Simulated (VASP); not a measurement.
Calculation: PBE GGA, VASP's PBE PAW potentials (set 64) (plane waves; VASP).

The input files of a VASP run:

POSCAR:
```
CdF2
1
    0.0000000000     2.6127629825     2.6127629825
    2.6127629825     0.0000000000     2.6127629825
    2.6127629825     2.6127629825     0.0000000000
Cd F
1 2
Direct
  0.0000000000   0.0000000000   0.0000000000
  0.2500000000   0.2500000000   0.2500000000
  0.7500000000   0.7500000000   0.7500000000
```

File KPOINTS:
```
Automatic mesh
0
Gamma
7 7 7
0 0 0
```

**INCAR**
```
SYSTEM = CdF2
PREC = Accurate
ENCUT = 620
EDIFF = 1E-6
NELM = 100
ALGO = Normal
LREAL = .FALSE.
LASPH = .TRUE.
ISMEAR = 0
SIGMA = 0.05
GGA = PE
LMAXMIX = 4
LWAVE = .FALSE.
LCHARG = .FALSE.
IBRION = 2
ISIF = 3
NSW = 40
EDIFFG = -0.02
PSTRESS = 200
```

POTCAR, in this order: Cd F (PBE.64 set). Program: vasp_std.

Output

OUTCAR:
```
 ion  position               nearest neighbor table
   1  0.000  0.000  0.000-   2 2.26   3 2.26   3 2.26   3 2.26   3 2.26   2 2.26   2 2.26   2 2.26
  LATTYP: Found a face centered cubic cell.
 ALAT       =     5.2255259650
 Subroutine PRICEL returns:
 Original cell was already a primitive cell.
 Subroutine GETGRP returns: Found 48 space group operations
The static configuration has the point symmetry O_h .
The dynamic configuration has the point symmetry O_h .
 Subroutine INISYM returns: Found 48 space group operations
 Subroutine IBZKPT returns following result:
 Found     20 irreducible k-points:

 Following reciprocal coordinates:
            Coordinates               Weight
  0.000000  0.000000  0.000000      1.000000
  0.142857  0.000000  0.000000      8.000000
  0.285714  0.000000  0.000000      8.000000
  0.428571  0.000000  0.000000      8.000000
  0.142857  0.142857  0.000000      6.000000
  0.285714  0.142857  0.000000     24.000000
  0.428571  0.142857  0.000000     24.000000
 -0.428571  0.142857  0.000000     24.000000
 -0.285714  0.142857  0.000000     24.000000
 -0.142857  0.142857  0.000000     12.000000
  0.285714  0.285714  0.000000      6.000000
  0.428571  0.285714  0.000000     24.000000
 -0.428571  0.285714  0.000000     24.000000
 -0.285714  0.285714  0.000000     12.000000
  0.428571  0.428571  0.000000      6.000000
 -0.428571  0.428571  0.000000     12.000000
  0.428571  0.285714  0.142857     24.000000
 -0.428571  0.285714  0.142857     48.000000
 -0.428571  0.428571  0.142857     24.000000
 -0.285714  0.428571  0.142857     24.000000
   k-points           NKPTS =     20   k-points in BZ     NKDIM =     20   number of bands    NBANDS=     17
   number of dos      NEDOS =    301   number of ions     NIONS =      3
   total plane-waves  NPLWV =  27000
   dimension x,y,z NGX =    30 NGY =   30 NGZ =   30
   dimension x,y,z NGXF=    60 NGYF=   60 NGZF=   60
   ions per type =               1   2
   PREC   = accura    normal or accurate (medium, high low for compatibility)
   ISTART =      0    job   : 0-new  1-cont  2-samecut
   ICHARG =      2    charge: 1-file 2-atom 10-const
   ISPIN  =      1    spin polarized calculation?
   LNONCOLLINEAR =      F non collinear calculations
   LSORBIT =      F    spin-orbit coupling
   INIWAV =      1    electr: 0-lowe 1-rand  2-diag
   ENCUT  =  620.0 eV  45.57 Ry    6.75 a.u.   7.50  7.50  7.50*2*pi/ulx,y,z
   NELM   =    100;   NELMIN=  2; NELMDL= -5     # of ELM steps
   EDIFF  = 0.1E-05   stopping-criterion for ELM
   LREAL  =      F    real-space projection
   NLSPLINE    = F    spline interpolate recip. space projectors
   LMAXMIX     =    4 max onsite mixed and CHGCAR
   VOSKOWN=      0    Vosko Wilk Nusair interpolation
   EDIFFG = -.2E-01   stopping-criterion for IOM
   NSW    =     40    number of steps for IOM
   NBLOCK =      1;   KBLOCK =     40    inner block; outer block
   IBRION =      2    ionic relax: 0-MD 1-quasi-New 2-CG
   NFREE  =      1    steps in history (QN), initial steepest desc. (CG)
   ISIF   =      3    stress and relaxation
   ISYM   =      2    0-nonsym 1-usesym 2-fastsym
   TEIN   =    0.0    initial temperature
   TEBEG  =    0.0;   TEEND  =   0.0 temperature during run
   SMASS  =  -3.00    Nose mass-parameter (am)
   PSTRESS=  200.0 pullay stress
   NELECT =      26.0000    total number of electrons
   EFERMI =   0.00;   METHOD = LEGACY
   ISMEAR =     0;   SIGMA  =   0.05  broadening in eV -4-tet -1-fermi 0-gaus
   IALGO  =     38    algorithm
   LDIAG  =      T    sub-space diagonalisation (order eigenvalues)
   IMIX   =      4    mixing-type and parameters
     AMIX     =   0.40;   BMIX     =  1.00
     AMIX_MAG =   1.60;   BMIX_MAG =  1.00
     AMIN     =   0.10
...
```

File OSZICAR:
```
       N       E                     dE             d eps       ncg     rms          rms(c)
DAV:   1     0.229556738907E+03    0.22956E+03   -0.18074E+04   696   0.182E+03
DAV:   2    -0.173480256390E+01   -0.23129E+03   -0.22403E+03   731   0.414E+02
DAV:   3    -0.121334883975E+02   -0.10399E+02   -0.10375E+02   741   0.990E+01
DAV:   4    -0.121917086618E+02   -0.58220E-01   -0.58207E-01   748   0.714E+00
DAV:   5    -0.121919205077E+02   -0.21185E-03   -0.21184E-03   753   0.390E-01    0.123E+01
DAV:   6    -0.105588995234E+02    0.16330E+01   -0.48374E+00   903   0.407E+01    0.904E+00
DAV:   7    -0.105949735763E+02   -0.36074E-01   -0.77672E-01   683   0.973E+00    0.526E+00
DAV:   8    -0.105924182669E+02    0.25553E-02   -0.11538E-01   731   0.401E+00    0.609E-01
DAV:   9    -0.105857509709E+02    0.66673E-02   -0.31883E-02   841   0.269E+00    0.814E-02
DAV:  10    -0.105863383499E+02   -0.58738E-03   -0.26349E-03   684   0.585E-01    0.101E-01
DAV:  11    -0.105864149139E+02   -0.76564E-04   -0.81331E-05   752   0.918E-02    0.240E-02
DAV:  12    -0.105864240403E+02   -0.91264E-05   -0.99288E-06   690   0.453E-02    0.170E-02
DAV:  13    -0.105864258741E+02   -0.18338E-05   -0.83684E-06   707   0.280E-02    0.346E-03
DAV:  14    -0.105864258391E+02    0.35023E-07   -0.42970E-07   510   0.704E-03
   1 F= -.61334591E+01 E0= -.61334591E+01  d E =-.613346E+01
```

File OUTCAR:
```
------------------------ aborting loop because EDIFF is reached ----------------------------------------
  FORCE on cell =-STRESS in cart. coord.  units (eV):
  Direction    XX          YY          ZZ          XY          YZ          ZX
  --------------------------------------------------------------------------------------
  Total        4.4442859      4.4442859      4.4442859      0.0000000     -0.0000000      0.0000000
  in kB      199.6101077    199.6101077    199.6101077      0.0000000     -0.0000000      0.0000000
  external PRESSURE =      -0.3898923 kB  Pullay stress =     200.0000000 kB
  volume of cell :       35.67
      direct lattice vectors                 reciprocal lattice vectors
     0.000000000  2.612762983  2.612762983    -0.191368296  0.191368296  0.191368296
     2.612762983  0.000000000  2.612762983     0.191368296 -0.191368296  0.191368296
     2.612762983  2.612762983  0.000000000     0.191368296  0.191368296 -0.191368296
 POSITION                                       TOTAL-FORCE (eV/Angst)
 -----------------------------------------------------------------------------------
      0.00000      0.00000      0.00000        -0.000000      0.000000      0.000000
      1.30638      1.30638      1.30638         0.000000      0.000000     -0.000000
      3.91914      3.91914      3.91914         0.000000     -0.000000     -0.000000
 -----------------------------------------------------------------------------------
    total drift:                                0.000000     -0.000000      0.000000
  FREE ENERGIE OF THE ION-ELECTRON SYSTEM (eV)
  ---------------------------------------------------
  free  energy   TOTEN  =       -10.5864258391 eV

  energy  without entropy=      -10.5864258391  energy(sigma->0) =      -10.58642584
  enthalpy is  TOTEN    =        -6.1334590916 eV   P V=        4.4529667475

 reached required accuracy - stopping structural energy minimisation
```
(Selected blocks of OUTCAR.)

OUTCAR:
```
 val. band max:       -0.6230528986   @ k =  -0.2857   0.4286   0.1429

 cond. band min:       2.8366715194   @ k =   0.0000   0.0000   0.0000


 Fermi energy:        -0.4073497474

 k-point     1 :       0.0000    0.0000    0.0000
  band No.  band energies     occupation
      1     -21.9361      2.00000
      2     -20.5471      2.00000
      3      -6.5437      2.00000
      4      -6.5437      2.00000
      5      -6.5437      2.00000
      6      -4.8901      2.00000
      7      -4.8901      2.00000
      8      -1.7943      2.00000
      9      -1.7943      2.00000
     10      -1.7943      2.00000
     11      -0.9292      2.00000
     12      -0.9292      2.00000
     13      -0.9292      2.00000
     14       2.8367      0.00000
     15      12.5611      0.00000
     16      12.5611      0.00000
     17      12.5611      0.00000

 k-point     2 :       0.1429    0.0000    0.0000
  band No.  band energies     occupation
      1     -21.8554      2.00000
      2     -20.6217      2.00000
      3      -6.4494      2.00000
      4      -6.4494      2.00000
      5      -6.2767      2.00000
      6      -4.9267      2.00000
      7      -4.9267      2.00000
      8      -2.3967      2.00000
      9      -1.9140      2.00000
     10      -1.9140      2.00000
     11      -1.1574      2.00000
     12      -0.9464      2.00000
     13      -0.9464      2.00000
     14       3.6192      0.00000
     15      11.6717      0.00000
     16      12.9109      0.00000
     17      12.9109      0.00000

 k-point     3 :       0.2857    0.0000    0.0000
  band No.  band energies     occupation
      1     -21.6431      2.00000
      2     -20.8151      2.00000
      3      -6.2467      2.00000
      4      -6.2467      2.00000
      5      -5.5711      2.00000
      6      -4.9422      2.00000
      7      -4.9422      2.00000
      8      -3.2926      2.00000
      9      -2.2917      2.00000
     10      -2.2917      2.00000
     11      -1.9691      2.00000
...
```

The compound is CdF2 in the fluorite structure. It was relaxed first under an external pressure of 20 GPa.
